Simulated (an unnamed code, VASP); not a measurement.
# One calculation of BaZrP, two programs

Contents of INCAR:

```
  PREC = Accurate
  ENCUT = 600
  EDIFF = 1E-6
  ISMEAR = 0
  SIGMA = 0.1
  LREAL = F
  LASPH = T
  NELM = 100
  ALGO = Normal
  ISIF = 3
  LWAVE = F
  LCHARG = F
  GGA = PE
  IBRION = 2
  NSW = 100
  EDIFFG = -0.01
```

The input KPOINTS:

```
regular mesh
0
Gamma
  10 10 10
```

The input POSCAR:

```
BaZrP
1.0
    4.7753274975      0.0000000000      0.0000000000
    0.0000000000      4.7753274975      0.0000000000
    0.0000000000      0.0000000000      4.9645908819
Ba Zr P
1 1 1
Direct
    0.5000000000      0.5000000000      0.0000000000
    0.0000000000      0.0000000000      0.0000000000
    0.0000000000      0.0000000000      0.5000000000
```

Input for the unnamed code:

```yaml
crystal:
  lattice:
    - [4.7753274975, 0.0, 0.0]
    - [0.0, 4.7753274975, 0.0]
    - [0.0, 0.0, 4.9645908819]
  atoms:
    - { symbol: Ba, position: [0.5, 0.5, 0.0] }
    - { symbol: Zr, position: [0.0, 0.0, 0.0] }
    - { symbol: P, position: [0.0, 0.0, 0.5] }
basis:
  ecutwfc: 420
kpoints:
  mp_grid: { grid: [10, 10, 10] }
hamiltonian:
  xc: pbe
scf:
  occupations: { method: gaussian, width: 0.1 }
output:
  forces: true
  stress: true
  eigenvalues: true
  write_density: true
  write_potential: true
  elf: true
  volumetric_format: npy
relax:
  adjacent_minimum: "off"
  f_tol: 0.01
  max_steps: 80
  cell: { stress_tol: 0.05 }
```

Alike in both runs: task relaxation of cell and atoms; functional PBE; k mesh 10 × 10 × 10; occupations gaussian, width 0.1 eV; no spin polarisation.

|  | VASP | unnamed code |
| --- | --- | --- |
| version | VASP 6.6.1 | unnamed code |
| potentials or method | VASP PAW PBE potentials, release 64 (Ba_sv, Zr_sv, P) | scalar-relativistic, plane waves, PAW |
| plane-wave cutoff (eV) | 600 | 420 |
| valence electrons in the cell | 27 | 27 |

|  | VASP | unnamed code | unnamed code less VASP |
| --- | --- | --- | --- |
| gap on the k mesh at the Fermi level, each at its own relaxed structure (eV) | none | none | - |
| relaxed volume (Å³/atom) | 38.89 | 38.43 | -0.463 |
| relaxed cell length with the largest relative difference (Å) | 4.848 | 4.820 | -0.0284 |
| energy change over the relaxation (meV/atom) | -2 | -1 | +1.2 |

A gap of «none» marks a metal or a gap that the smearing closes.

The runs have no spin-orbit coupling, so splittings on Ba are missing.

Time and hardware:

- unnamed code: 38 s of wall time on 1 thread of an Intel Xeon 6975P-C (Granite Rapids), started by `dft run input.yaml --threads 1 --pin off --max-ram 2048MiB --backend cpu --events-out ev --progress --plain --runs-dir out`.

Each run was timed once on a shared host, so it is rough. The unnamed code's time covers its whole relaxation, of 4 steps. The unnamed code was a development build. These times show the scale of the cost.
